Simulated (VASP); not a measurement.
A convergence study with VASP on CeO₂ (fluorite): a few settings are varied, all else stays as given below, so the limit is that of these other settings. The cell's lengths are 1 % over those of the tabulated start and one atom is moved, so it is off equilibrium.

```yaml
crystal:
  lattice:
    - [0.00000, 2.73205, 2.73205]
    - [2.73205, 0.00000, 2.73205]
    - [2.73205, 2.73205, 0.00000]
  atoms:
    - { symbol: Ce, position: [0.00000, 0.00000, 0.00000] }
    - { symbol: O, position: [0.25000, 0.25000, 0.25000] }
    - { symbol: O, position: [0.73891, 0.76109, 0.76109] }
```

The numbers are results of LDA (Ceperley-Alder, Perdew-Zunger), VASP's LDA PAW potentials (set 64) (plane waves; VASP), not measurements. The last row used: ADDGRID = .TRUE., 600 eV cut-off, 8×8×8 Γ-centred mesh, Gaussian smearing of 0.050 eV, potentials Ce O.

Gaps are read on the run's mesh, which can miss a band edge.

```
setting                                         E (eV/atom)  pressure (GPa)  largest force (eV/Å)  gap on the mesh (eV)  plane waves
----------------------------------------------  -----------  --------------  --------------------  --------------------  -----------
ADDGRID = unset, ENCUT = 300, PREC = Low            -9.6768          -47.09                 0.341                 1.796          531
ADDGRID = unset, ENCUT = 300, PREC = Normal         -9.6762          -47.14                 0.339                 1.796          531
ADDGRID = .TRUE., ENCUT = 300, PREC = Normal        -9.6762          -47.14                 0.337                 1.796          531
ADDGRID = .TRUE., ENCUT = 300, PREC = Accurate      -9.6778          -46.63                 0.336                 1.795          531
ADDGRID = unset, ENCUT = 400, PREC = Low            -9.6069          -14.72                 0.395                 1.774          754
ADDGRID = unset, ENCUT = 400, PREC = Normal         -9.6062          -14.82                 0.391                 1.776          754
ADDGRID = .TRUE., ENCUT = 400, PREC = Normal        -9.6062          -14.77                 0.391                 1.775          754
ADDGRID = .TRUE., ENCUT = 400, PREC = Accurate      -9.6056          -14.84                 0.391                 1.776          754
ADDGRID = unset, ENCUT = 500, PREC = Low            -9.5914          -10.13                 0.388                 1.770         1056
ADDGRID = unset, ENCUT = 500, PREC = Normal         -9.5906          -10.17                 0.384                 1.770         1056
ADDGRID = .TRUE., ENCUT = 500, PREC = Normal        -9.5906               ?                 0.384                 1.770         1056
ADDGRID = .TRUE., ENCUT = 500, PREC = Accurate      -9.5906          -10.17                 0.384                 1.770         1056
ADDGRID = unset, ENCUT = 600, PREC = Low            -9.5930          -10.03                 0.388                 1.769         1380
ADDGRID = unset, ENCUT = 600, PREC = Normal         -9.5923          -10.09                 0.384                 1.770         1380
ADDGRID = .TRUE., ENCUT = 600, PREC = Normal        -9.5923          -10.09                 0.384                 1.770         1380
ADDGRID = .TRUE., ENCUT = 600, PREC = Accurate            ?               ?                 0.384                 1.770         1380
```

Q: Fill in the missing entries.

A: 
- ADDGRID = .TRUE., ENCUT = 500, PREC = Normal, pressure (GPa): -10.18
- ADDGRID = .TRUE., ENCUT = 600, PREC = Accurate, E (eV/atom): -9.5922
- ADDGRID = .TRUE., ENCUT = 600, PREC = Accurate, pressure (GPa): -10.10

Left out are rungs that failed or repeat a setting and relaxations that didn't move; long series are thinned to 24 rows.

The compound is CeO2 in the fluorite structure. The cell was not relaxed at this level, it is distorted from the ideal structure. The run is not spin-polarised, so no magnetic state was tried.
